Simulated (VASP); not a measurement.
Calculation: PBEsol GGA, VASP's PBE PAW potentials (set 64) (plane waves; VASP 6.6.1). For the alloy's cell: Run with 520 eV cut-off, 5×5×10 Γ-centred mesh, tetrahedra with Blöchl corrections, potentials Ga_d N Al.

| end member | E (eV/atom) | V (Å³/atom) | gap (eV) |
|---|---|---|---|
| AlN (zinc blende) | -7.8057 | 10.49 | 3.18 (indirect, Γ–X; direct at Γ: 4.08) |
| GaN (zinc blende) | -6.5613 | 11.36 | 1.73 (direct, Γ) |

An ordered cell with a fraction 0.75 of the second end member relaxes to

```cif
data_Al2Ga6N8
_chemical_formula_sum 'Ga6 N8 Al2'
_space_group_name_H-M_alt 'Amm2'
_space_group_IT_number 38
_space_group_name_Hall 'A 2 -2'
_cell_length_a 3.16021
_cell_length_b 6.31969
_cell_length_c 8.93199
_cell_angle_alpha 90.000
_cell_angle_beta 90.000
_cell_angle_gamma 90.000
loop_
_atom_site_label
_atom_site_type_symbol
_atom_site_symmetry_multiplicity
_atom_site_Wyckoff_symbol
_atom_site_fract_x
_atom_site_fract_y
_atom_site_fract_z
_atom_site_occupancy
Ga1 Ga 2 b 0.50000 0.50000 0.50031 1
Ga2 Ga 4 d 0.00000 0.24952 0.24996 1
N1 N 2 a 0.00000 0.00000 0.87509 1
N2 N 4 e 0.50000 0.25480 0.12253 1
N3 N 2 a 0.00000 0.00000 0.37999 1
Al1 Al 2 b 0.50000 0.50000 0.99962 1
```
(The calculation used a cell of 8 atoms; values per cell refer to that cell.)

Q: Estimate the mixing energy, the deviation from a linear volume and the gap.

A: Its energy is -6.8697 eV/atom, so the mixing energy is 3 meV/atom. The volume of 11.15 Å³/atom lies +0.1 % from the linear mean. The gap is 2.19 eV against a linear mean of 2.10 eV, a formal bowing parameter of -0.5 eV for this ordering. Its negative sign comes from mixing unlike gaps: AlN's smallest gap is indirect, while those of GaN and the alloy are direct at Γ. Against the end members' direct gaps, the alloy lies below the linear mean, so the direct gap bows downwards as usual.
